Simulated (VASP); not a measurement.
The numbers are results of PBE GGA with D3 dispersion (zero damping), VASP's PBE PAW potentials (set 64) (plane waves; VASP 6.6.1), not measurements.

VASP input:

INCAR:
```
! general
SYSTEM  = NbN
PREC    = Accurate
ENCUT   = 520
LREAL   = .False.
LASPH   = .True.

! electronic loop
EDIFF   = 1E-7
NELM    = 100
ALGO    = Normal
LMAXMIX = 4

! smearing
ISMEAR  = 1
SIGMA   = 0.1

! functional
GGA     = PE
IVDW    = 11

! ions
ISIF    = 2

! output
LWAVE   = .False.
LCHARG  = .False.
```

### POSCAR
```
NbN
3.1632880
  0.0000000000   0.7071067831   0.7071067831
  0.7071067831   0.0000000000   0.7071067831
  0.7071067831   0.7071067831   0.0000000000
Nb N
1 1
Cart
  0.0000000000   0.0000000000   0.0000000000
  0.7071067831   0.7071067831   0.7071067831
```

File KPOINTS:
```
K-points
0
Gamma
  14 14 14
0 0 0
```

POTCAR, in this order: Nb_sv N (PBE.64 set). Program: vasp_std.

The resulting files:

File OSZICAR:
```
       N       E                     dE             d eps       ncg     rms          rms(c)
DAV:   1     0.168752843580E+03    0.16875E+03   -0.10490E+04  2704   0.145E+03
DAV:   2    -0.133595127148E+02   -0.18211E+03   -0.17553E+03  3162   0.498E+02
DAV:   3    -0.233658559694E+02   -0.10006E+02   -0.96708E+01  3822   0.993E+01
DAV:   4    -0.239697164631E+02   -0.60386E+00   -0.60011E+00  4047   0.243E+01
DAV:   5    -0.239894927017E+02   -0.19776E-01   -0.19767E-01  4042   0.350E+00    0.122E+01
DAV:   6    -0.207097430387E+02    0.32797E+01   -0.16593E+01  4320   0.380E+01    0.462E+00
DAV:   7    -0.205260249335E+02    0.18372E+00   -0.10208E+00  4006   0.108E+01    0.256E+00
DAV:   8    -0.205100980950E+02    0.15927E-01   -0.20183E-01  3733   0.498E+00    0.810E-01
DAV:   9    -0.205064240380E+02    0.36741E-02   -0.35879E-02  3779   0.207E+00    0.461E-01
DAV:  10    -0.205064376382E+02   -0.13600E-04   -0.21128E-03  3883   0.590E-01    0.152E-01
DAV:  11    -0.205063309446E+02    0.10669E-03   -0.78856E-04  3751   0.286E-01    0.411E-02
DAV:  12    -0.205063301428E+02    0.80179E-06   -0.51328E-05  3483   0.808E-02    0.708E-03
DAV:  13    -0.205063299249E+02    0.21791E-06   -0.44999E-06  4527   0.263E-02    0.657E-03
DAV:  14    -0.205063303857E+02   -0.46084E-06   -0.28281E-07  2904   0.745E-03    0.889E-04
DAV:  15    -0.205063304611E+02   -0.75323E-07   -0.23565E-08  1747   0.251E-03
   1 F= -.21179279E+02 E0= -.21179076E+02  d E =-.608881E-03
```

OUTCAR:
```
------------------------ aborting loop because EDIFF is reached ----------------------------------------
 Edisp (eV)   -0.67295
  FORCE on cell =-STRESS in cart. coord.  units (eV):
  Direction    XX          YY          ZZ          XY          YZ          ZX
  --------------------------------------------------------------------------------------
  Total      -2.31672    -2.31672    -2.31672     0.00000     0.00000     0.00000
  in kB    -165.83775  -165.83775  -165.83775     0.00000     0.00000     0.00000
  external pressure =     -165.84 kB  Pullay stress =        0.00 kB
  volume of cell :       22.38
      direct lattice vectors                 reciprocal lattice vectors
     0.000000000  2.236782402  2.236782402    -0.223535378  0.223535378  0.223535378
     2.236782402  0.000000000  2.236782402     0.223535378 -0.223535378  0.223535378
     2.236782402  2.236782402  0.000000000     0.223535378  0.223535378 -0.223535378
  FREE ENERGIE OF THE ION-ELECTRON SYSTEM (eV)
  ---------------------------------------------------
  free  energy   TOTEN  =       -21.1792789499 eV

  energy  without entropy=      -21.1786700685  energy(sigma->0) =      -21.17907599
```
(Selected blocks of OUTCAR.)

The compound is NbN in the rock salt structure, the cubic δ form, which competes with hexagonal ones. This cell is one point of a volume scan, at 1.06 of the reference volume. VASP warned that the highest band is occupied, so more bands are needed.
